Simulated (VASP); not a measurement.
Level of theory: PBE GGA, VASP's PBE PAW potentials (set 64) (plane waves; VASP).

A VASP calculation is set up with these files.

KPOINTS:
```
K-points
0
G
14 14 14
```

**INCAR**
```
! general
SYSTEM  = VN
PREC    = Accurate
ENCUT   = 520
LREAL   = .FALSE.
LASPH   = .TRUE.
ISYM    = 0

! electronic loop
EDIFF   = 1E-6
NELM    = 100
ALGO    = Normal
LMAXMIX = 4

! smearing
ISMEAR  = 1
SIGMA   = 0.1

! functional
GGA     = PE

! ions
ISIF    = 2

! output
LWAVE   = .FALSE.
LCHARG  = .FALSE.
```

**POSCAR**
```
VN
1
    0.0000000000     2.0700000000     2.0700000000
    2.0700000000     0.0000000000     2.0700000000
    2.0700000000     2.0700000000     0.0000000000
V N
1 1
Direct
  0.0000000000   0.0000000000   0.0000000000
  0.5000000000   0.5000000000   0.5000000000
```

POTCAR, in this order: V_sv N (PBE.64 set). Program: vasp_std.

What VASP printed:

File OSZICAR:
```
       N       E                     dE             d eps       ncg     rms          rms(c)
DAV:   1     0.148927282836E+03    0.14893E+03   -0.10097E+04 35813   0.157E+03
DAV:   2    -0.168354026949E+02   -0.16576E+03   -0.16053E+03 38757   0.425E+02
DAV:   3    -0.245472709549E+02   -0.77119E+01   -0.76048E+01 38490   0.937E+01
DAV:   4    -0.246623176499E+02   -0.11505E+00   -0.11482E+00 40876   0.110E+01
DAV:   5    -0.246638161475E+02   -0.14985E-02   -0.14921E-02 39712   0.110E+00    0.292E+01
DAV:   6    -0.205090328781E+02    0.41548E+01   -0.33070E+01 46211   0.730E+01    0.101E+01
DAV:   7    -0.194532404282E+02    0.10558E+01   -0.88821E+00 42415   0.375E+01    0.945E+00
DAV:   8    -0.193139942735E+02    0.13925E+00   -0.83625E-01 38656   0.137E+01    0.128E+00
DAV:   9    -0.192967466725E+02    0.17248E-01   -0.50282E-02 38597   0.330E+00    0.362E-01
DAV:  10    -0.192955929321E+02    0.11537E-02   -0.49739E-03 43033   0.928E-01    0.326E-01
DAV:  11    -0.192952893304E+02    0.30360E-03   -0.23179E-03 36146   0.657E-01    0.152E-01
DAV:  12    -0.192952449276E+02    0.44403E-04   -0.32512E-04 36076   0.261E-01    0.204E-02
DAV:  13    -0.192952446452E+02    0.28241E-06   -0.50079E-06 36811   0.349E-02
   1 F= -.19295245E+02 E0= -.19295275E+02  d E =0.912724E-04
```

OUTCAR:
```
------------------------ aborting loop because EDIFF is reached ----------------------------------------
  FORCE on cell =-STRESS in cart. coord.  units (eV):
  Direction    XX          YY          ZZ          XY          YZ          ZX
  --------------------------------------------------------------------------------------
  Total       -0.4756017     -0.4756026     -0.4756019     -0.0000003     -0.0000030     -0.0000040
  in kB      -42.9549268    -42.9550021    -42.9549416     -0.0000240     -0.0002664     -0.0003626
  external PRESSURE =     -42.9549569 kB  Pullay stress =       0.0000000 kB
  volume of cell :       17.74
      direct lattice vectors                 reciprocal lattice vectors
     0.000000000  2.070000000  2.070000000    -0.241545894  0.241545894  0.241545894
     2.070000000  0.000000000  2.070000000     0.241545894 -0.241545894  0.241545894
     2.070000000  2.070000000  0.000000000     0.241545894  0.241545894 -0.241545894
  FREE ENERGIE OF THE ION-ELECTRON SYSTEM (eV)
  ---------------------------------------------------
  free  energy   TOTEN  =       -19.2952446452 eV

  energy  without entropy=      -19.2953359176  energy(sigma->0) =      -19.29527507
```
(Selected blocks of OUTCAR.)

The compound is VN in the rock salt structure, which distorts at low temperature. The cell was not relaxed at this level. The run is one of a series of settings (ISYM = 0 against the base run), some of them coarse on purpose. The run is not spin-polarised, so no magnetic state was tried. VASP warned that the highest band is occupied, so more bands are needed.
